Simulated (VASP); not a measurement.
Wanted: the native input for a VASP 6.6.1 run.

| Item | Value |
| --- | --- |
| Task | single point |
| Functional | PBE |
| Dispersion | D3(BJ) |
| Potentials or basis | VASP PAW PBE potentials, release 64 (Ni, S) |
| Cutoff | 520 eV |
| k mesh | 9 × 9 × 1 |
| Occupations | gaussian, width 0.1 eV |
| Spin | collinear spin, typed start |
| Starting moments | [0.12, 0.0, 0.0] μB |
| Dipole correction | yes |
| Further INCAR settings | ALGO = Normal; EDIFF = 1e-07; NBANDS = 22 |

The structure of NiS2 lies in POSCAR:

```
NiS2
1.0
    2.9724214400      0.0000000000      0.0000000000
   -1.4862107200      2.5741924778      0.0000000000
    0.0000000000      0.0000000000     32.0000000000
Ni S
1 2
Direct
    0.0000000000      0.0000000000      0.5000000000
    0.3333333333      0.6666666667      0.5436027191
    0.3333333333      0.6666666667      0.4563972809
```

The cell was built by a generator and needn't be a form met in nature.

These files were run (other wordings do the same):

INCAR

```
ALGO = Normal ; DIPOL = 0.5 0.5 0.500
EDIFF = 1E-7 ; ENCUT = 520
GGA = PE ; IDIPOL = 3
ISIF = 2 ; ISMEAR = 0
ISPIN = 2 ; IVDW = 12
LASPH = T ; LCHARG = F
LDIPOL = T ; LMAXMIX = 4
LORBIT = 11 ; LREAL = F
LWAVE = F ; MAGMOM = 0.12 0 0
NBANDS = 22 ; NELM = 150
PREC = Accurate ; SIGMA = 0.1
```

KPOINTS

```
k-points
0
Gamma
  9 9 1
```

Potentials or basis: VASP PAW PBE potentials, release 64 (Ni, S).

Launch:

```bash
$ cat potpaw_PBE.64/Ni/POTCAR potpaw_PBE.64/S/POTCAR > POTCAR
$ mpirun -np 1 vasp_std > vasp.out
```

Results of the run:

The largest force is 0.811 eV/Å and the band gap on the k mesh is none (metal or under the smearing width). The net moment is 0.11 μB per cell, the site moments are Ni +0.06; S +0.01 μB and the valence electrons inside the program's atomic spheres are Ni 9.67; S 3.63. The dispersion energy per atom is -0.285 eV.

Wall time 5.3 min on 1 thread of Intel(R) Xeon(R) Platinum 8488C (Sapphire Rapids), on a shared host, peak memory 0.49 GiB.
